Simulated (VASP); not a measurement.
All values below come from PBE GGA, VASP's PBE PAW potentials (set 64) (plane waves; VASP).

A VASP calculation is set up with these files.

File POSCAR:
```
CaO(110) slab
1
    3.4218915410    -0.0000000000    -0.0000000000
   -0.0000000000     4.8392848820     0.0000000000
    0.0000000000     0.0000000000    32.2007806884
Ca O
10 10
Direct
  0.0000000000   0.0000000000   0.2608980000
  0.5000000000   0.5000000000   0.3140320000
  0.0000000000   0.0000000000   0.3671660000
  0.5000000000   0.5000000000   0.4202990000
  0.0000000000   0.0000000000   0.4734330000
  0.5000000000   0.5000000000   0.5265670000
  0.0000000000   0.0000000000   0.5797010000
  0.5000000000   0.5000000000   0.6328340000
  0.0000000000   0.0000000000   0.6859680000
  0.5000000000   0.5000000000   0.7391020000
  0.5000000000   0.0000000000   0.3140320000
  0.0000000000   0.5000000000   0.2608980000
  0.5000000000   0.0000000000   0.4202990000
  0.0000000000   0.5000000000   0.3671660000
  0.5000000000   0.0000000000   0.5265670000
  0.0000000000   0.5000000000   0.4734330000
  0.5000000000   0.0000000000   0.6328340000
  0.0000000000   0.5000000000   0.5797010000
  0.5000000000   0.0000000000   0.7391020000
  0.0000000000   0.5000000000   0.6859680000
```

File KPOINTS:
```
Regular mesh
0
gamma
 6 4 1
0 0 0
```

### INCAR
```
ALGO=Normal
DIPOL=0.5 0.5 0.5
EDIFF=1E-5
EDIFFG=-0.03
ENCUT=450
GGA=PE
IBRION=2
IDIPOL=3
ISIF=2
ISMEAR=0
LASPH=.TRUE.
LCHARG=.FALSE.
LDIPOL=.TRUE.
LREAL=Auto
LWAVE=.TRUE.
NELM=100
NELMIN=4
NSW=50
PREC=Normal
SIGMA=0.05
SYSTEM=CaO(110) slab
```

POTCAR, in this order: Ca_sv O (PBE.64 set). Program: vasp_std.

What VASP printed:

OSZICAR:
```
...
DAV:  10    -0.124743338471E+03    0.49996E-01   -0.14419E-01  3352   0.102E+00    0.554E-01
DAV:  11    -0.124721954029E+03    0.21384E-01   -0.33284E-02  3048   0.574E-01    0.250E-01
DAV:  12    -0.124707935753E+03    0.14018E-01   -0.13845E-02  2984   0.383E-01    0.134E-01
DAV:  13    -0.124706953443E+03    0.98231E-03   -0.10080E-02  3240   0.331E-01    0.119E-01
DAV:  14    -0.124709635887E+03   -0.26824E-02   -0.52113E-03  2776   0.208E-01    0.932E-02
DAV:  15    -0.124711895592E+03   -0.22597E-02   -0.32007E-03  2712   0.164E-01    0.647E-02
DAV:  16    -0.124712657003E+03   -0.76141E-03   -0.80281E-04  2720   0.872E-02    0.222E-02
DAV:  17    -0.124713648949E+03   -0.99195E-03   -0.25839E-04  2360   0.464E-02    0.206E-02
DAV:  18    -0.124713861805E+03   -0.21286E-03   -0.47012E-05  2208   0.234E-02    0.126E-02
DAV:  19    -0.124713941181E+03   -0.79376E-04   -0.44535E-05  2088   0.185E-02    0.779E-03
DAV:  20    -0.124713990001E+03   -0.48821E-04   -0.20429E-05  1808   0.137E-02    0.436E-03
DAV:  21    -0.124714081594E+03   -0.91592E-04   -0.98797E-06  1704   0.797E-03    0.280E-03
DAV:  22    -0.124714176023E+03   -0.94429E-04   -0.81071E-06  1736   0.601E-03    0.223E-03
DAV:  23    -0.124714239376E+03   -0.63353E-04   -0.40592E-06  1680   0.475E-03    0.141E-03
DAV:  24    -0.124714262509E+03   -0.23133E-04   -0.12937E-06  1624   0.301E-03    0.816E-04
DAV:  25    -0.124714274059E+03   -0.11550E-04   -0.11148E-06  1584   0.247E-03    0.610E-04
DAV:  26    -0.124714276574E+03   -0.25153E-05   -0.36294E-07  1616   0.153E-03
   1 F= -.12471428E+03 E0= -.12471428E+03  d E =-.124714E+03
       N       E                     dE             d eps       ncg     rms          rms(c)
DAV:   1    -0.124804473136E+03   -0.90199E-01   -0.51148E+01  2304   0.254E+01    0.154E+00
DAV:   2    -0.124925397353E+03   -0.12092E+00   -0.15173E+00  2528   0.438E+00    0.743E-01
DAV:   3    -0.124919934376E+03    0.54630E-02   -0.62455E-02  3392   0.780E-01    0.360E-01
DAV:   4    -0.124917450321E+03    0.24841E-02   -0.13394E-02  2856   0.431E-01    0.142E-01
DAV:   5    -0.124917363891E+03    0.86430E-04   -0.26941E-03  3016   0.162E-01    0.627E-02
DAV:   6    -0.124917369881E+03   -0.59899E-05   -0.38704E-04  3128   0.627E-02    0.335E-02
DAV:   7    -0.124917363371E+03    0.65099E-05   -0.60243E-05  2480   0.305E-02
   2 F= -.12491736E+03 E0= -.12491736E+03  d E =-.203087E+00
       N       E                     dE             d eps       ncg     rms          rms(c)
DAV:   1    -0.124614973748E+03    0.30240E+00   -0.17814E+02  2304   0.469E+01    0.287E+00
DAV:   2    -0.125088149397E+03   -0.47318E+00   -0.57689E+00  2584   0.844E+00    0.152E+00
DAV:   3    -0.125063216637E+03    0.24933E-01   -0.23248E-01  3224   0.153E+00    0.733E-01
DAV:   4    -0.125053116732E+03    0.10100E-01   -0.46739E-02  2848   0.819E-01    0.308E-01
DAV:   5    -0.125052442485E+03    0.67425E-03   -0.11576E-02  3008   0.339E-01    0.113E-01
DAV:   6    -0.125052483769E+03   -0.41284E-04   -0.12119E-03  3216   0.113E-01    0.618E-02
DAV:   7    -0.125052470893E+03    0.12876E-04   -0.23182E-04  3288   0.518E-02    0.344E-02
DAV:   8    -0.125052474658E+03   -0.37647E-05   -0.89621E-05  2304   0.354E-02
   3 F= -.12505247E+03 E0= -.12505247E+03  d E =-.338198E+00
       N       E                     dE             d eps       ncg     rms          rms(c)
DAV:   1    -0.125049081475E+03    0.33894E-02   -0.28800E+00  2304   0.597E+00    0.366E-01
DAV:   2    -0.125055720968E+03   -0.66395E-02   -0.84064E-02  2616   0.102E+00    0.173E-01
DAV:   3    -0.125055386179E+03    0.33479E-03   -0.30803E-03  3296   0.166E-01    0.826E-02
DAV:   4    -0.125055260719E+03    0.12546E-03   -0.68321E-04  2888   0.940E-02    0.223E-02
DAV:   5    -0.125055271885E+03   -0.11166E-04   -0.10618E-04  2520   0.327E-02    0.139E-02
DAV:   6    -0.125055274950E+03   -0.30650E-05   -0.70303E-06  1616   0.108E-02
   4 F= -.12505527E+03 E0= -.12505527E+03  d E =-.340998E+00
       N       E                     dE             d eps       ncg     rms          rms(c)
DAV:   1    -0.125057838164E+03   -0.25663E-02   -0.74226E+00  2304   0.103E+01    0.497E-01
DAV:   2    -0.125070451104E+03   -0.12613E-01   -0.17770E-01  2664   0.172E+00    0.251E-01
DAV:   3    -0.125069216564E+03    0.12345E-02   -0.80500E-03  3400   0.354E-01    0.134E-01
DAV:   4    -0.125068372126E+03    0.84444E-03   -0.20718E-03  3104   0.280E-01    0.537E-02
DAV:   5    -0.125068365675E+03    0.64508E-05   -0.14658E-03  2864   0.136E-01    0.401E-02
DAV:   6    -0.125068356492E+03    0.91833E-05   -0.35344E-04  2888   0.521E-02    0.214E-02
DAV:   7    -0.125068352593E+03    0.38985E-05   -0.50229E-05  2344   0.303E-02
   5 F= -.12506835E+03 E0= -.12506835E+03  d E =-.130776E-01
       N       E                     dE             d eps       ncg     rms          rms(c)
DAV:   1    -0.125068309597E+03    0.46895E-04   -0.24539E-01  2368   0.188E+00    0.893E-02
DAV:   2    -0.125068719241E+03   -0.40964E-03   -0.58518E-03  2664   0.313E-01    0.446E-02
DAV:   3    -0.125068677849E+03    0.41392E-04   -0.26139E-04  3320   0.632E-02    0.243E-02
DAV:   4    -0.125068649444E+03    0.28405E-04   -0.66222E-05  2240   0.541E-02    0.894E-03
DAV:   5    -0.125068651446E+03   -0.20018E-05   -0.58371E-05  2280   0.264E-02
   6 F= -.12506865E+03 E0= -.12506865E+03  d E =-.133765E-01
       N       E                     dE             d eps       ncg     rms          rms(c)
DAV:   1    -0.125068433100E+03    0.21634E-03   -0.29421E+00  2304   0.634E+00    0.304E-01
DAV:   2    -0.125073939207E+03   -0.55061E-02   -0.68709E-02  2552   0.104E+00    0.145E-01
DAV:   3    -0.125073645481E+03    0.29373E-03   -0.24934E-03  3560   0.165E-01    0.786E-02
DAV:   4    -0.125073422233E+03    0.22325E-03   -0.78642E-04  2736   0.111E-01    0.302E-02
DAV:   5    -0.125073414471E+03    0.77613E-05   -0.22416E-04  2632   0.477E-02    0.191E-02
DAV:   6    -0.125073407237E+03    0.72341E-05   -0.57386E-05  2280   0.233E-02
   7 F= -.12507341E+03 E0= -.12507341E+03  d E =-.475579E-02
       N       E                     dE             d eps       ncg     rms          rms(c)
DAV:   1    -0.125071411335E+03    0.20031E-02   -0.14687E+00  2304   0.448E+00    0.214E-01
DAV:   2    -0.125074139104E+03   -0.27278E-02   -0.34242E-02  2600   0.734E-01    0.102E-01
DAV:   3    -0.125073981021E+03    0.15808E-03   -0.12599E-03  3552   0.118E-01    0.553E-02
DAV:   4    -0.125073853765E+03    0.12726E-03   -0.37698E-04  2560   0.785E-02    0.200E-02
DAV:   5    -0.125073850218E+03    0.35472E-05   -0.12397E-04  2552   0.348E-02    0.132E-02
DAV:   6    -0.125073847345E+03    0.28729E-05   -0.21340E-05  1960   0.152E-02
   8 F= -.12507385E+03 E0= -.12507385E+03  d E =-.519590E-02
       N       E                     dE             d eps       ncg     rms          rms(c)
DAV:   1    -0.125073755056E+03    0.95162E-04   -0.12886E-01  2352   0.133E+00    0.634E-02
DAV:   2    -0.125074003809E+03   -0.24875E-03   -0.30197E-03  2592   0.217E-01    0.317E-02
DAV:   3    -0.125073994894E+03    0.89142E-05   -0.10830E-04  2944   0.359E-02    0.172E-02
DAV:   4    -0.125073993502E+03    0.13924E-05   -0.36031E-05  2104   0.245E-02
   9 F= -.12507399E+03 E0= -.12507399E+03  d E =-.534206E-02
       N       E                     dE             d eps       ncg     rms          rms(c)
DAV:   1    -0.125073924025E+03    0.70869E-04   -0.45670E-01  2304   0.269E+00    0.133E-01
DAV:   2    -0.125074795820E+03   -0.87179E-03   -0.11174E-02  2600   0.443E-01    0.612E-02
DAV:   3    -0.125074763985E+03    0.31835E-04   -0.37694E-04  3400   0.795E-02    0.300E-02
DAV:   4    -0.125074742791E+03    0.21194E-04   -0.70201E-05  2288   0.552E-02    0.924E-03
DAV:   5    -0.125074744804E+03   -0.20122E-05   -0.39090E-05  2312   0.264E-02
  10 F= -.12507474E+03 E0= -.12507474E+03  d E =-.751302E-03
```

### OUTCAR
```
------------------------ aborting loop because EDIFF is reached ----------------------------------------
  FORCE on cell =-STRESS in cart. coord.  units (eV):
  Direction    XX          YY          ZZ          XY          YZ          ZX
  --------------------------------------------------------------------------------------
  Total        3.5012611     -9.4444515     -2.3084055      0.0000000      0.0000000      0.0000000
  in kB       10.5201335    -28.3774584     -6.9359963      0.0000000      0.0000000      0.0000000
  external PRESSURE =      -8.2644404 kB  Pullay stress =       0.0000000 kB
  volume of cell :      533.23
      direct lattice vectors                 reciprocal lattice vectors
     3.421891541  0.000000000  0.000000000     0.292236030  0.000000000  0.000000000
     0.000000000  4.839284882  0.000000000     0.000000000  0.206642102  0.000000000
     0.000000000  0.000000000 32.200780688     0.000000000  0.000000000  0.031055148
  FREE ENERGIE OF THE ION-ELECTRON SYSTEM (eV)
  ---------------------------------------------------
  free  energy   TOTEN  =      -125.0747448035 eV

  energy  without entropy=     -125.0747448035  energy(sigma->0) =     -125.07474480

 reached required accuracy - stopping structural energy minimisation
```
(Selected blocks of OUTCAR.)

**CONTCAR**
```
CaO(110) slab
   1.00000000000000
     3.4218915409999999    0.0000000000000000    0.0000000000000000
     0.0000000000000000    4.8392848820000003    0.0000000000000000
     0.0000000000000000    0.0000000000000000   32.2007806884000018
  Ca              O
    10    10
Direct
     0.0000000000000000    0.0000000000000000    0.2637035352883454
     0.5000000000000000    0.5000000000000000    0.3110349818334074
     0.0000000000000000    0.0000000000000000    0.3676032746732334
     0.5000000000000000    0.5000000000000000    0.4195649266895575
     0.0000000000000000    0.0000000000000000    0.4736618450468681
     0.5000000000000000    0.5000000000000000    0.5263381549531319
     0.0000000000000000    0.0000000000000000    0.5804350733104424
     0.5000000000000000    0.5000000000000000    0.6323967253267664
     0.0000000000000000    0.0000000000000000    0.6889650181665925
     0.5000000000000000    0.5000000000000000    0.7362964647116547
     0.5000000000000000    0.0000000000000000    0.3105403745698609
     0.0000000000000000    0.5000000000000000    0.2645795757265572
     0.5000000000000000    0.0000000000000000    0.4192553499994173
     0.0000000000000000    0.5000000000000000    0.3680400072808116
     0.5000000000000000    0.0000000000000000    0.5261456656372717
     0.0000000000000000    0.5000000000000000    0.4738543343627282
     0.5000000000000000    0.0000000000000000    0.6319599927191885
     0.0000000000000000    0.5000000000000000    0.5807446500005827
     0.5000000000000000    0.0000000000000000    0.7354204242734428
     0.0000000000000000    0.5000000000000000    0.6894596254301391
```

At this cut-off the stress carries a Pulay error, which pulls relaxed volumes low.

The cell is a thin slab with vacuum, built from CaO (rock salt): (110) face.
